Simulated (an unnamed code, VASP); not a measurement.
**ReC3 in VASP and in the unnamed code**

```
Re C
1.0
     0.00000    2.59398    2.59398
     2.59398    0.00000    2.59398
     2.59398    2.59398    0.00000
Re C
1 3
Cartesian
  0.0000 0.0000 0.0000
  1.2970 1.2970 1.2970
  3.8910 3.8910 3.8910
  2.5940 2.5940 2.5940
```

Change from the starting cell: species swapped into the GaPd3 type (Fm-3m, No. 225).

Alike in both runs: functional PBE; k mesh 6 × 6 × 6; occupations gaussian, width 0.1 eV; no spin polarisation.

The unnamed code relaxed the structure, and its values are those at the end. VASP's run is a single point on that final structure, the one shown.

|  | VASP | unnamed code |
| --- | --- | --- |
| version | VASP 6.6.1 | unnamed code |
| potentials or method | VASP PAW PBE potentials, release 64 (Re, C) | scalar-relativistic, plane waves, PAW |
| plane-wave cutoff (eV) | 520 | 420 |
| valence electrons in the cell | 19 | 27 |

```tsv
	VASP	unnamed code	unnamed code less VASP
gap on the k mesh at the Fermi level (eV)	none	none	-
pressure (GPa)	1.3	-0.3	-1.65
```

A gap of «none» marks a metal or a gap that the smearing closes. The functional is the same, so the differences come from potentials, cutoffs and numerics. The two sets of potentials don't hold the same shells in valence.

Spin-orbit coupling is left out, which matters for the levels of Re.

Time and hardware:

- unnamed code: 7.3 s of wall time on 1 thread of an Intel Xeon Platinum 8375C (Ice Lake), started by `dft run input.yaml --threads 1 --pin off --max-ram 2048MiB --backend cpu --events-out ev --progress --plain --runs-dir out`.

Each time is that of a single run on a shared host, so it is rough. The unnamed code's time covers its whole relaxation, of 6 steps. The unnamed code was a development build.
